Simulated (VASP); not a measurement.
# CuAs (F-43m) in VASP: further runs

CuAs is run at these levels: PBE; tasks: single point, relaxation of cell and atoms.

All numbers are computed with VASP 6.6.1; they aren't measurements. Logs are shortened: lines on timing, memory, paths and dates and some standing lists are left out, and cuts for length are marked.

## Step 1: The cell of the first run

The structure is cubic, space group F-43m (No. 216). Conventional cell: a = 5.449 Å, b = 5.449 Å, c = 5.449 Å, α = 90.00°, β = 90.00°, γ = 90.00°. Cu (site symmetry -43m) has 4 As at 2.36 Å within 3.1 Å. As (site symmetry -43m) has 4 Cu at 2.36 Å within 3.1 Å.

## Step 2: Single point, PBE

Contents of INCAR:

```
ALGO = Normal
EDIFF = 1E-7
ENCUT = 520
GGA = PE
ISIF = 2
ISMEAR = 0
LASPH = T
LCHARG = T
LELF = T
LREAL = F
LVHAR = T
LWAVE = F
NBANDS = 15
NELM = 100
PREC = Accurate
SIGMA = 0.1
```

Contents of KPOINTS:

```
k-points
0
Gamma
  18 18 18
```

Contents of POSCAR:

```
CuAs
1.0
    0.0000000000      2.7242841241      2.7242841241
    2.7242841241      0.0000000000      2.7242841241
    2.7242841241      2.7242841241      0.0000000000
Cu As
1 1
Direct
    0.7500000000      0.7500000000      0.7500000000
    0.5000000000      0.5000000000      0.5000000000
```

Potentials or basis: VASP PAW PBE potentials, release 64 (Cu, As).

Started as:

```bash
cat potpaw_PBE.64/Cu/POTCAR potpaw_PBE.64/As/POTCAR > POTCAR
mpirun -np 1 vasp_std > vasp.out
```

OUTCAR:

```text
EDIFF = 1E-7
   ENCUT = 520
   GGA = PE
   ISIF = 2
   ISMEAR = 0
   LASPH = T
   LREAL = F
   NELM = 100
   PREC = Accurate

 ion  position               nearest neighbor table
   1  0.750  0.750  0.750-   2 2.36   2 2.36   2 2.36   2 2.36
   2  0.500  0.500  0.500-   1 2.36   1 2.36   1 2.36   1 2.36

  LATTYP: Found a face centered cubic cell.
 ALAT       =     5.4485682482

  Lattice vectors:

 A1 = (   0.0000000000,   2.7242841241,   2.7242841241)
 A2 = (   2.7242841241,   0.0000000000,   2.7242841241)
 A3 = (   2.7242841241,   2.7242841241,   0.0000000000)

Analysis of symmetry for initial positions (statically):
=====================================================================
 Subroutine PRICEL returns:
 Original cell was already a primitive cell.

 Routine SETGRP: Setting up the symmetry group for a
 face centered cubic supercell.

 Subroutine GETGRP returns: Found 24 space group operations
 (whereof 24 operations were pure point group operations)
 out of a pool of 48 trial point group operations.

The static configuration has the point symmetry T_d .

Analysis of symmetry for dynamics (positions and initial velocities):
=====================================================================
 Subroutine PRICEL returns:
 Original cell was already a primitive cell.

 Routine SETGRP: Setting up the symmetry group for a
 face centered cubic supercell.

 Subroutine GETGRP returns: Found 24 space group operations
 (whereof 24 operations were pure point group operations)
 out of a pool of 48 trial point group operations.

The dynamic configuration has the point symmetry T_d .

 Subroutine INISYM returns: Found 24 space group operations
 (whereof 24 operations are pure point group operations),
 and found     1 'primitive' translations

----------------------------------------------------------------------------------------

                                     Primitive cell

  volume of cell :      40.4378

  direct lattice vectors                    reciprocal lattice vectors
     0.000000000  2.724284124  2.724284124    -0.183534454  0.183534454  0.183534454
     2.724284124  0.000000000  2.724284124     0.183534454 -0.183534454  0.183534454
     2.724284124  2.724284124  0.000000000     0.183534454  0.183534454 -0.183534454

  length of vectors
     3.852719556  3.852719556  3.852719556     0.317891000  0.317891000  0.317891000

  position of ions in fractional coordinates (direct lattice)
     0.750000000  0.750000000  0.750000000
     0.500000000  0.500000000  0.500000000

  ion indices of the primitive-cell ions
   primitive index   ion index
                 1           1
                 2           2

[... 86 lines left out ...]
   ISMEAR =     0;   SIGMA  =   0.10  broadening in eV -4-tet -1-fermi 0-gaus
   EFERMI_NEDOS =   21; number of points for ismear=-14 and -15
   IALGO  =     38    algorithm
   IMIX   =      4    mixing-type and parameters
     AMIX     =   0.40;   BMIX     =  1.00
     AMIX_MAG =   1.60;   BMIX_MAG =  1.00
  volume/ion in A,a.u.               =      20.22       136.44
  Fermi-wavevector in a.u.,A,eV,Ry     =   1.201856  2.271178 19.653041  1.444458
  Thomas-Fermi vector in A             =   2.337653
   LORBIT       =      0    0 simple, 1 ext, 2 COOP (PROOUT), +10 PAW based schemes
   GGA     = PE    functional components
   LHFCALC =     F    Hartree Fock is set to
   AEXX    =    0.0000 exact exchange contribution
   IVDW    =     0    specifies the selected vdW correction
   LEPSILON=     F    determine dielectric tensor
   LRPA    =     F    only Hartree local field effects (RPA)
 non-spin polarized calculation
 Gauss-broadening in eV      SIGMA  =   0.10
  energy-cutoff  :      520.00
  volume of cell :       40.44
 maximum number of plane-waves:      1113
 NGX is ok and might be reduce to    30
   NGX = 15   NGY = 15   NGZ = 15

 number of electron      15.9999996 magnetization

 Free energy of the ion-electron system (eV)
  ---------------------------------------------------
  ext. energy  EPLUGINS =         0.00000000
  ---------------------------------------------------
  free energy    TOTEN  =        -7.80689726 eV

  energy without entropy =       -7.79957700  energy(sigma->0) =       -7.80323713

 E-fermi :   3.6410     XC(G=0):  -9.8869

 val. band max:        3.6370646833   @ k =   0.4444   0.2778   0.0556
 cond. band min:       3.6483700499   @ k =  -0.4444   0.2778   0.1111
 fundamental gap:      0.0113053666
 Fermi energy:         3.6410164795

 k-point     1 :       0.0000    0.0000    0.0000
  band No.  band energies     occupation
      1      -8.3011      2.00000
      2      -0.2345      2.00000
      3      -0.2345      2.00000
      4      -0.2345      2.00000
      5       0.6367      2.00000
      6       0.6367      2.00000
      7       6.0883      0.00000
      8       6.0883      0.00000
      9       6.0883      0.00000
     10       7.7928      0.00000
     11      10.5030      0.00000
     12      10.5030      0.00000
     13      10.5030      0.00000
     14      15.0161      0.00000
[... 401 lines left out ...]
      2      -0.5379      2.00000
      3      -0.1417      2.00000
      4      -0.1386      2.00000
      5       0.6103      2.00000
      6       0.6467      2.00000
      7       2.8055      2.00000
      8       4.9260      0.00000
      9       5.4958      0.00000
     10       8.8063      0.00000
     11      11.1830      0.00000
     12      11.3114      0.00000
     13      12.0728      0.00000
     14      14.5336      0.00000
     15      15.3157      0.00000

 [... further k-points ...]

------------------------ aborting loop because EDIFF is reached ----------------------------------------

  FORCE on cell =-STRESS in cart. coord.  units (eV):
  Direction    XX          YY          ZZ          XY          YZ          ZX
  --------------------------------------------------------------------------------------
  -------------------------------------------------------------------------------------
  Total        0.0774407      0.0774407      0.0774407     -0.0000000     -0.0000000      0.0000000
  in kB        3.0682652      3.0682652      3.0682652     -0.0000000     -0.0000000      0.0000000
  external PRESSURE =       3.0682652 kB  Pullay stress =       0.0000000 kB

 VOLUME and BASIS-vectors are now :
 -----------------------------------------------------------------------------
  energy-cutoff  :      520.00
  volume of cell :       40.44
      direct lattice vectors                 reciprocal lattice vectors
     0.000000000  2.724284124  2.724284124    -0.183534454  0.183534454  0.183534454
     2.724284124  0.000000000  2.724284124     0.183534454 -0.183534454  0.183534454
     2.724284124  2.724284124  0.000000000     0.183534454  0.183534454 -0.183534454

 POSITION                                       TOTAL-FORCE (eV/Angst)
 -----------------------------------------------------------------------------------
      4.08643      4.08643      4.08643         0.000000      0.000000      0.000000
      2.72428      2.72428      2.72428        -0.000000     -0.000000     -0.000000
 -----------------------------------------------------------------------------------
    total drift:                                0.000001      0.000001      0.000001

  FREE ENERGIE OF THE ION-ELECTRON SYSTEM (eV)
  ---------------------------------------------------
  free  energy   TOTEN  =        -7.8068972588 eV

  energy  without entropy=       -7.7995769997  energy(sigma->0) =       -7.80323713
```

stdout:

```text
POSCAR found type information on POSCAR CuAs
 POSCAR found :  2 types and       2 ions
 scaLAPACK will be used
 LDA part: xc-table for (Slater+PW92), standard interpolation
 POSCAR, INCAR and KPOINTS ok, starting setup
 FFT: planning ... GRIDC
 FFT: planning ... GRID_SOFT
 FFT: planning ... GRID
 WAVECAR not read
 entering main loop
```

Run time: 2.3 min. Hardware: 1 thread of Intel Xeon Platinum 8488C (Sapphire Rapids), shared host; peak memory 0.26 GiB.

What came out:

| Property | Result |
| --- | --- |
| Free energy | -7.8069 eV |
| Pressure | 0.3 GPa |
| Band gap on the k mesh | zero (bands 8 and 9 overlap by 3.64 eV) |

Levels at points of the mesh, in eV from the Fermi level:
```tsv
k point	band 4	band 5	band 6	band 7	band 8	band 9	band 10	band 11	band 12	band 13
(0.00, 0.00, 0.00)	-3.88	-3.00	-3.00	2.45	2.45	2.45	4.15	6.86	6.86	6.86
(0.50, 0.00, 0.00)	-3.72	-2.96	-2.96	-2.80	1.08	1.08	4.57	7.44	7.44	9.72
(0.50, 0.50, 0.00)	-3.34	-2.93	-2.89	-2.51	-0.92	-0.92	3.88	4.69	13.79	13.94
```

## Step 3: Relaxation of cell and atoms, PBE

Contents of INCAR:

```
PREC     = Accurate       # precision mode
ENCUT    = 600            # plane-wave cutoff, eV
EDIFF    = 1E-6           # SCF threshold, eV
ISMEAR   = 0              # smearing method
SIGMA    = 0.1            # smearing width, eV
LREAL    = False          # projectors in reciprocal space
LASPH    = True           # aspherical terms in the spheres
NELM     = 100            # most SCF steps
ALGO     = Normal         # electronic algorithm
ISIF     = 3              # what is computed and relaxed
LWAVE    = False          # write WAVECAR
LCHARG   = False          # write CHGCAR
GGA      = PE             # functional
IBRION   = 2              # ionic algorithm
NSW      = 100            # ionic steps
EDIFFG   = -0.01          # ionic threshold
```

Contents of KPOINTS:

```
regular mesh
0
Gamma
  18 18 18
```

POSCAR is that of step 2.

Potentials or basis: VASP PAW PBE potentials, release 64 (Cu, As).

Started as:

```bash
cat potpaw_PBE.64/Cu/POTCAR potpaw_PBE.64/As/POTCAR > POTCAR
mpirun -np 1 vasp_std > vasp.out
```

OUTCAR:

```text
PREC = Accurate
   ENCUT = 600
   EDIFF = 1E-6
   ISMEAR = 0
   LREAL = False
   LASPH = True
   NELM = 100
   ISIF = 3
   GGA = PE
   IBRION = 2
   NSW = 100
   EDIFFG = -0.01

 ion  position               nearest neighbor table
   1  0.750  0.750  0.750-   2 2.36   2 2.36   2 2.36   2 2.36
   2  0.500  0.500  0.500-   1 2.36   1 2.36   1 2.36   1 2.36

  LATTYP: Found a face centered cubic cell.
 ALAT       =     5.4485682482

[... 597 lines left out ...]

  FORCE on cell =-STRESS in cart. coord.  units (eV):
  Direction    XX          YY          ZZ          XY          YZ          ZX
  --------------------------------------------------------------------------------------
  -------------------------------------------------------------------------------------
  Total       -0.0029362     -0.0029362     -0.0029362      0.0000000     -0.0000000      0.0000000
  in kB       -0.1157399     -0.1157399     -0.1157399      0.0000000     -0.0000000      0.0000000
  external PRESSURE =      -0.1157399 kB  Pullay stress =       0.0000000 kB

 VOLUME and BASIS-vectors are now :
 -----------------------------------------------------------------------------
  energy-cutoff  :      600.00
  volume of cell :       40.65
      direct lattice vectors                 reciprocal lattice vectors
    -0.000000000  2.728937423  2.728937423    -0.183221497  0.183221497  0.183221497
     2.728937423  0.000000000  2.728937423     0.183221497 -0.183221497  0.183221497
     2.728937423  2.728937423  0.000000000     0.183221497  0.183221497 -0.183221497

 POSITION                                       TOTAL-FORCE (eV/Angst)
 -----------------------------------------------------------------------------------
      4.09341      4.09341      4.09341         0.000000      0.000000      0.000000
      2.72894      2.72894      2.72894        -0.000000     -0.000000     -0.000000
 -----------------------------------------------------------------------------------
    total drift:                               -0.000000     -0.000000     -0.000000

  FREE ENERGIE OF THE ION-ELECTRON SYSTEM (eV)
  ---------------------------------------------------
  free  energy   TOTEN  =        -7.8072915063 eV

  energy  without entropy=       -7.7999357579  energy(sigma->0) =       -7.80361363

 reached required accuracy - stopping structural energy minimisation
```

It took 83 s on 1 thread of Intel Xeon Platinum 8488C (Sapphire Rapids), shared host; peak memory 0.29 GiB.

What came out:

| Item | Value |
| --- | --- |
| Free energy | -7.8073 eV |
| Relaxed volume | 20.32 Å³/atom |
| Relaxed cell | a = 3.859 Å, b = 3.859 Å, c = 3.859 Å, α = 60.00°, β = 60.00°, γ = 60.00° |
| Space group after relaxing (to 0.1 Å) | F-43m (No. 216) |
| Energy gained by relaxing | 0.1 meV/atom |
| Ionic steps | 2 |
| Pressure after relaxing | 0.0 GPa |
| Band gap on the k mesh | zero (bands 8 and 9 overlap by 3.61 eV) |

Step by step:
```
step  energy change (eV)  largest force (eV/Å)  pressure (GPa)  volume (Å³)
   1              0.0000                0.0000            0.28        40.44
   2             -0.0002                0.0000           -0.01        40.65
```

Final structure:
```cif
data_structure
_symmetry_space_group_name_H-M 'P 1'
_symmetry_Int_Tables_number 1
_cell_length_a 3.8593
_cell_length_b 3.8593
_cell_length_c 3.8593
_cell_angle_alpha 60.000
_cell_angle_beta 60.000
_cell_angle_gamma 60.000
_cell_volume 40.65
loop_
_atom_site_label
_atom_site_type_symbol
_atom_site_fract_x
_atom_site_fract_y
_atom_site_fract_z
_atom_site_occupancy
Cu1 Cu 0.75000 0.75000 0.75000 1
As1 As 0.50000 0.50000 0.50000 1
```

## Step 4: Single point, PBE

Contents of INCAR:

```
SYSTEM = CuAs
PREC     = Accurate       ! precision mode
ENCUT    = 520            ! plane-wave cutoff, eV
EDIFF    = 1E-7           ! SCF threshold, eV
ISMEAR   = 0              ! smearing method
SIGMA    = 0.2            ! smearing width, eV
LREAL    = .FALSE.        ! projectors in reciprocal space
LASPH    = .TRUE.         ! aspherical terms in the spheres
NELM     = 100            ! most SCF steps
ALGO     = Normal         ! electronic algorithm
ISIF     = 2              ! what is computed and relaxed
LWAVE    = .FALSE.        ! write WAVECAR
LCHARG   = .FALSE.        ! write CHGCAR
GGA      = PE             ! functional
NBANDS   = 24             ! bands
```

Contents of KPOINTS:

```
Automatic mesh
0
G
  6 6 6
  0 0 0
```

Contents of POSCAR:

```
CuAs
1.0
    0.0000000000     -2.7242841241     -2.7242841241
   -2.7242841241      0.0000000000     -2.7242841241
    2.7242841241      2.7242841241     -5.4485682482
Cu As
2 2
Direct
    0.8750000000      0.8750000000      0.3750000000
    0.3750000000      0.3750000000      0.8750000000
    0.2500000000      0.2500000000      0.2500000000
    0.7500000000      0.7500000000      0.7500000000
```

Started as:

```bash
cat potpaw_PBE.64/Cu/POTCAR potpaw_PBE.64/As/POTCAR > POTCAR
mpirun -np 1 vasp_std > vasp.out
```

It took 65 s on 1 thread of Intel Xeon Platinum 8488C (Sapphire Rapids), shared host; peak memory 0.22 GiB.

The run converged, but its numbers aren't listed here, since they failed a check.

Caveat: the result breaks the symmetry of the cell.
